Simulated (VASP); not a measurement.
# CdHOF (P1) in VASP: single point with PBE

Aim: the single point of CdHOF with PBE.

All numbers are computed with VASP 6.6.1; they aren't measurements. Logs are shortened: lines on timing, memory, paths and dates and some standing lists are left out, and cuts for length are marked.

## 1. The cell of the first run

The typed cell holds 8 atoms: a = 3.353 Å, b = 3.324 Å, c = 9.483 Å, α = 87.94°, β = 87.62°, γ = 59.54°.

## 2. Single point, PBE

File POSCAR:

```
CdHOF
1.0
    1.6720437400      2.9056449500      0.0698728400
   -1.6434463900      2.8891351600      0.0600651900
    0.0275216800      0.2105063700      9.4807562500
Cd F O H
2 2 2 2
Direct
    0.3598110000      0.3172270000      0.9957710000
    0.6295430000      0.6831280000      0.5007520000
    0.3369440000      0.3401510000      0.3375040000
    0.6351620000      0.6960140000      0.8387590000
    0.0273000000      0.9850930000      0.0961340000
    0.0145000000      0.0337680000      0.6037840000
    0.9910250000      0.0574190000      0.9955240000
    0.0129070000      0.9840010000      0.5063010000
```

File INCAR.step1:

```
SYSTEM = CdHOF
PREC     = Accurate       ! precision mode
ENCUT    = 520            ! plane-wave cutoff, eV
EDIFF    = 1E-6           ! SCF threshold, eV
ISMEAR   = -1             ! smearing method
SIGMA    = 0.1            ! smearing width, eV
LREAL    = .FALSE.        ! projectors in reciprocal space
LASPH    = .TRUE.         ! aspherical terms in the spheres
NELM     = 100            ! most SCF steps
ALGO     = Normal         ! electronic algorithm
ISIF     = 2              ! what is computed and relaxed
LWAVE    = .FALSE.        ! write WAVECAR
LCHARG   = .TRUE.         ! write CHGCAR
GGA      = PE             ! functional
NBANDS   = 36             ! bands
```

File KPOINTS.step1:

```
Automatic mesh
0
Gamma
  6 6 2
  0 0.5 0.5
```

File INCAR.step2:

```
SYSTEM = CdHOF
PREC     = Accurate       ! precision mode
ENCUT    = 520            ! plane-wave cutoff, eV
EDIFF    = 1E-6           ! SCF threshold, eV
ISMEAR   = -5             ! smearing method
SIGMA    = 0.1            ! smearing width, eV
LREAL    = .FALSE.        ! projectors in reciprocal space
LASPH    = .TRUE.         ! aspherical terms in the spheres
NELM     = 100            ! most SCF steps
ALGO     = Normal         ! electronic algorithm
ISIF     = 2              ! what is computed and relaxed
LWAVE    = .FALSE.        ! write WAVECAR
LCHARG   = .FALSE.        ! write CHGCAR
GGA      = PE             ! functional
LORBIT   = 10             ! projections on sites
NBANDS   = 36             ! bands
NEDOS    = 1001           ! points of the DOS
ICHARG   = 11             ! starting density
```

File KPOINTS.step2:

```
regular mesh
0
G
  9 9 3
  0 0 0
```

Potentials or basis: VASP PAW PBE potentials, release 64 (Cd, F, O, H).

Command:

```sh
$ cat potpaw_PBE.64/Cd/POTCAR potpaw_PBE.64/F/POTCAR potpaw_PBE.64/O/POTCAR potpaw_PBE.64/H/POTCAR > POTCAR
$ cp INCAR.step1 INCAR
$ cp KPOINTS.step1 KPOINTS
$ mpirun -np 1 vasp_std > vasp.out
$ cp INCAR.step2 INCAR
$ cp KPOINTS.step2 KPOINTS
$ mpirun -np 1 vasp_std > vasp.out
```

OUTCAR:

```text
SYSTEM = CdHOF
   PREC = Accurate
   ENCUT = 520
   EDIFF = 1E-6
   ISMEAR = -5
   LREAL = .FALSE.
   LASPH = .TRUE.
   NELM = 100
   ISIF = 2
   GGA = PE
   LORBIT = 10
   ICHARG = 11

 ion  position               nearest neighbor table
   1  0.360  0.317  0.996-   7 1.83   7 1.84   5 2.11   7 2.12   5 2.15   5 2.17   4 2.35   4 2.36
                             4 2.60
   2  0.630  0.683  0.501-   8 1.78   8 1.99   8 2.01   6 2.01   6 2.10   6 2.39   3 2.42   3 2.46
                             3 2.53
   3  0.337  0.340  0.338-   2 2.42   2 2.46   2 2.53
   4  0.635  0.696  0.839-   1 2.35   1 2.36   1 2.60
   5  0.027  0.985  0.096-   7 0.97   1 2.11   1 2.15   1 2.17
   6  0.014  0.034  0.604-   8 0.95   2 2.01   2 2.10   2 2.39
   7  0.991  0.057  0.996-   5 0.97   1 1.83   1 1.84   1 2.12
   8  0.013  0.984  0.506-   6 0.95   2 1.78   2 1.99   2 2.01

  Warning from LATTYP: Got some problem with cell dimensions!
  Tried to take original basis but could not verify dimensions!
  LATTYP: Found a triclinic cell.
 ALAT       =     3.3531157239
 B/A-ratio  =     0.9887955009
 C/A-ratio  =     2.8281555642
 COS(alpha) =     0.0059699968
 COS(beta)  =     0.0415158137
 COS(gamma) =     0.5030220274

  Lattice vectors:

 A1 = (  -1.6720437400,  -2.9056449500,  -0.0698728400)
 A2 = (  -3.3154901300,  -0.0165097900,  -0.0098076500)
 A3 = (  -0.0275216800,  -0.2105063700,  -9.4807562500)

Analysis of symmetry for initial positions (statically):
=====================================================================
 Subroutine PRICEL returns:
 Original cell was already a primitive cell.

 Routine SETGRP: Setting up the symmetry group for a
 triclinic supercell.

 Subroutine GETGRP returns: Found  1 space group operations
 (whereof  1 operations were pure point group operations)
 out of a pool of  2 trial point group operations.

The static configuration has the point symmetry C_1 .

Analysis of symmetry for dynamics (positions and initial velocities):
=====================================================================
 Subroutine PRICEL returns:
 Original cell was already a primitive cell.

 Routine SETGRP: Setting up the symmetry group for a
 triclinic supercell.

 Subroutine GETGRP returns: Found  1 space group operations
 (whereof  1 operations were pure point group operations)
 out of a pool of  2 trial point group operations.

The dynamic configuration has the point symmetry C_1 .

 Subroutine INISYM returns: Found  1 space group operations
 (whereof  1 operations are pure point group operations),
 and found     1 'primitive' translations

----------------------------------------------------------------------------------------

                                     Primitive cell

  volume of cell :      91.0264

  direct lattice vectors                    reciprocal lattice vectors
     1.672043740  2.905644950  0.069872840     0.300775903  0.171189577 -0.004674137
    -1.643446390  2.889135160  0.060065190    -0.302472782  0.174128817 -0.002988229
     0.027521680  0.210506370  9.480756250    -0.000300396 -0.002364852  0.105530198

  length of vectors
     3.353115724  3.324398568  9.483132892     0.346112500  0.349026587  0.105557119

  position of ions in fractional coordinates (direct lattice)
     0.359811000  0.317227000  0.995771000
     0.629543000  0.683128000  0.500752000
     0.336944000  0.340151000  0.337504000
     0.635162000  0.696014000  0.838759000
     0.027300000  0.985093000  0.096134000
     0.014500000  0.033768000  0.603784000
     0.991025000  0.057419000  0.995524000
     0.012907000  0.984001000  0.506301000

  ion indices of the primitive-cell ions
   primitive index   ion index
                 1           1
                 2           2
                 3           3
                 4           4
                 5           5
                 6           6
                 7           7
                 8           8

----------------------------------------------------------------------------------------

 KPOINTS: regular mesh

Automatic generation of k-mesh.
 Grid dimensions read from file:
 generate k-points for:    9    9    3

 Generating k-lattice:

  Cartesian coordinates                     Fractional coordinates (reciprocal lattice)
     0.033419545  0.019021064 -0.000519349     0.111111111  0.000000000 -0.000000000
    -0.033608087  0.019347646 -0.000332025    -0.000000000  0.111111111 -0.000000000
    -0.000100132 -0.000788284  0.035176733     0.000000000  0.000000000  0.333333333

  Length of vectors
     0.038456944  0.038780732  0.035185706

  Shift w.r.t. Gamma in fractional coordinates (k-lattice)
     0.000000000  0.000000000  0.000000000

 TETIRR: Found    726 inequivalent tetrahedra from     1458

 Subroutine IBZKPT returns following result:
 ===========================================

 Found    122 irreducible k-points:

 Following reciprocal coordinates:
            Coordinates               Weight
  0.000000  0.000000  0.000000      1.000000
  0.111111 -0.000000 -0.000000      2.000000
  0.222222 -0.000000  0.000000      2.000000
  0.333333 -0.000000 -0.000000      2.000000
  0.444444 -0.000000  0.000000      2.000000
 -0.000000  0.111111  0.000000      2.000000
[... 16 lines left out ...]
 -0.111111  0.222222 -0.000000      2.000000
 -0.000000  0.333333  0.000000      2.000000
 [... further k-points ...]
   k-points           NKPTS =    122   k-points in BZ     NKDIM =    122   number of bands    NBANDS=     36
   number of dos      NEDOS =   1001   number of ions     NIONS =      8
   total plane-waves  NPLWV =  56448
   dimension x,y,z NGX =    28 NGY =   28 NGZ =   72
   dimension x,y,z NGXF=    56 NGYF=   56 NGZF=  144
   ions per type =               2   2   2   2
   NGX,Y,Z   is equivalent  to a cutoff of  13.88, 14.00, 12.62 a.u.
   NGXF,Y,Z  is equivalent  to a cutoff of  27.76, 28.00, 25.24 a.u.
 SYSTEM =  CdHOF
   PREC   = accura    normal or accurate (medium, high low for compatibility)
   ISTART =      0    job   : 0-new  1-cont  2-samecut
   ICHARG =     11    charge: 1-file 2-atom 10-const
   ISPIN  =      1    spin polarized calculation?
   LNONCOLLINEAR =      F non collinear calculations
   LSORBIT =      F    spin-orbit coupling
   LASPH  =      T    aspherical Exc in radial PAW
   ENCUT  =  520.0 eV  38.22 Ry    6.18 a.u.   6.23  6.18 17.63*2*pi/ulx,y,z
   NELM   =    100;   NELMIN=  2; NELMDL=  0     # of ELM steps
   EDIFF  = 0.1E-05   stopping-criterion for ELM
   LREAL  =      F    real-space projection
   EDIFFG = 0.1E-04   stopping-criterion for IOM
   NSW    =      0    number of steps for IOM
   IBRION =     -1    ionic relax: 0-MD 1-quasi-New 2-CG
   NFREE  =      0    steps in history (QN), initial steepest desc. (CG)
   ISIF   =      2    stress and relaxation
   ISYM   =      2    0-nonsym 1-usesym 2-fastsym
   POTIM  = 0.5000    time-step for ionic-motion
   TEBEG  =    0.0;   TEEND  =   0.0 temperature during run
   PSTRESS=    0.0 pullay stress
   NELECT =      52.0000    total number of electrons
   NUPDOWN=      -1.0000    fix difference up-down
   EMIN   =  10.00;   EMAX   =-10.00  energy-range for DOS
   EFERMI =   0.00;   METHOD = LEGACY
   ISMEAR =    -5;   SIGMA  =   0.10  broadening in eV -4-tet -1-fermi 0-gaus
   EFERMI_NEDOS =   21; number of points for ismear=-14 and -15
   IALGO  =     38    algorithm
   IMIX   =      4    mixing-type and parameters
     AMIX     =   0.40;   BMIX     =  1.00
     AMIX_MAG =   1.60;   BMIX_MAG =  1.00
  volume/ion in A,a.u.               =      11.38        76.78
  Fermi-wavevector in a.u.,A,eV,Ry     =   1.358377  2.566960 25.105292  1.845187
  Thomas-Fermi vector in A             =   2.485215
   LORBIT       =     10    0 simple, 1 ext, 2 COOP (PROOUT), +10 PAW based schemes
   GGA     = PE    functional components
   LHFCALC =     F    Hartree Fock is set to
   AEXX    =    0.0000 exact exchange contribution
   IVDW    =     0    specifies the selected vdW correction
   LEPSILON=     F    determine dielectric tensor
   LRPA    =     F    only Hartree local field effects (RPA)
 non-spin polarized calculation
 Fermi weights with tetrahedron method with Bloechl corrections
  energy-cutoff  :      520.00
  volume of cell :       91.03
 maximum number of plane-waves:      2469
 NGX is ok and might be reduce to    28

 number of electron      52.0000002 magnetization

 Free energy of the ion-electron system (eV)
  ---------------------------------------------------
  ext. energy  EPLUGINS =         0.00000000
  ---------------------------------------------------
  free energy    TOTEN  =       -27.88995215 eV

  energy without entropy =      -27.88995215  energy(sigma->0) =      -27.88995215

 E-fermi :  -0.8497     XC(G=0):  -9.8769

 val. band max:       -0.8806115757   @ k =   0.0000   0.0000   0.0000
 cond. band min:       1.0094886328   @ k =   0.0000   0.0000   0.0000
 fundamental gap:      1.8901002085
 Fermi energy:        -0.8496564586

 k-point     1 :       0.0000    0.0000    0.0000
  band No.  band energies     occupation
      1     -21.4572      2.00000
      2     -21.3098      2.00000
      3     -20.6206      2.00000
      4     -20.1865      2.00000
      5      -8.7236      2.00000
      6      -8.6277      2.00000
[... 28 lines left out ...]
     35      13.6419      0.00000
     36      14.2492      0.00000
[... 866 lines left out ...]
      6      -8.6797      2.00000
[... 28 lines left out ...]
     35      12.1124      0.00000
     36      12.7256      0.00000

 [... further k-points ...]

------------------------ aborting loop because EDIFF is reached ----------------------------------------

  FORCE on cell =-STRESS in cart. coord.  units (eV):
  Direction    XX          YY          ZZ          XY          YZ          ZX
  --------------------------------------------------------------------------------------
  -------------------------------------------------------------------------------------
  Total       20.0715434     17.5649435      0.9149537      3.5230299     -1.0661201     -1.0423968
  in kB      353.2840844    309.1648139     16.1043218     62.0097004    -18.7650368    -18.3474771
  external PRESSURE =     226.1844067 kB  Pullay stress =       0.0000000 kB

 VOLUME and BASIS-vectors are now :
 -----------------------------------------------------------------------------
  energy-cutoff  :      520.00
  volume of cell :       91.03
      direct lattice vectors                 reciprocal lattice vectors
     1.672043740  2.905644950  0.069872840     0.300775903  0.171189577 -0.004674137
    -1.643446390  2.889135160  0.060065190    -0.302472782  0.174128817 -0.002988229
     0.027521680  0.210506370  9.480756250    -0.000300396 -0.002364852  0.105530198

 POSITION                                       TOTAL-FORCE (eV/Angst)
 -----------------------------------------------------------------------------------
      0.10768      2.17161      9.48486        -0.794952      0.815206     -1.130279
     -0.05628      3.90829      4.83253         2.039770      2.135290     -2.091406
      0.01365      2.03283      3.24377        -0.065921     -0.050320      1.568346
     -0.05876      4.03300      8.03826         0.187951      0.013542      1.140473
     -1.57065      2.94563      0.97250         0.216373     -0.532708      1.353007
     -0.01463      0.26679      5.72737        -1.261337     -0.875425      3.023556
      1.59007      3.25502      9.51101         0.398541     -0.286655     -1.327648
     -1.58164      2.98699      4.86012        -0.720425     -1.218929     -2.536049
 -----------------------------------------------------------------------------------
    total drift:                               -0.000009      0.000252     -0.004486

  FREE ENERGIE OF THE ION-ELECTRON SYSTEM (eV)
  ---------------------------------------------------
  free  energy   TOTEN  =       -27.8899521506 eV

  energy  without entropy=      -27.8899521506  energy(sigma->0) =      -27.88995215

 total charge

# of ion       s       p       d       tot
------------------------------------------
    1        0.352   0.318   9.699  10.369
    2        0.363   0.320   9.695  10.378
    3        1.743   4.271   0.000   6.014
    4        1.743   4.286   0.000   6.029
    5        1.598   3.490   0.000   5.088
    6        1.600   3.516   0.000   5.116
    7        0.671   0.151   0.000   0.822
    8        0.699   0.173   0.000   0.873
--------------------------------------------------
tot          8.769  16.525  19.395  44.688
```

Run time: 17 min. Hardware: 1 thread of AMD EPYC, shared host; peak memory 0.43 GiB.

Results:

```yaml
Valence_electrons_inside_the_program's_atomic_spheres: Cd 10.37, 10.38; F 6.01, 6.03; O 5.09, 5.12; H 0.82, 0.87
```
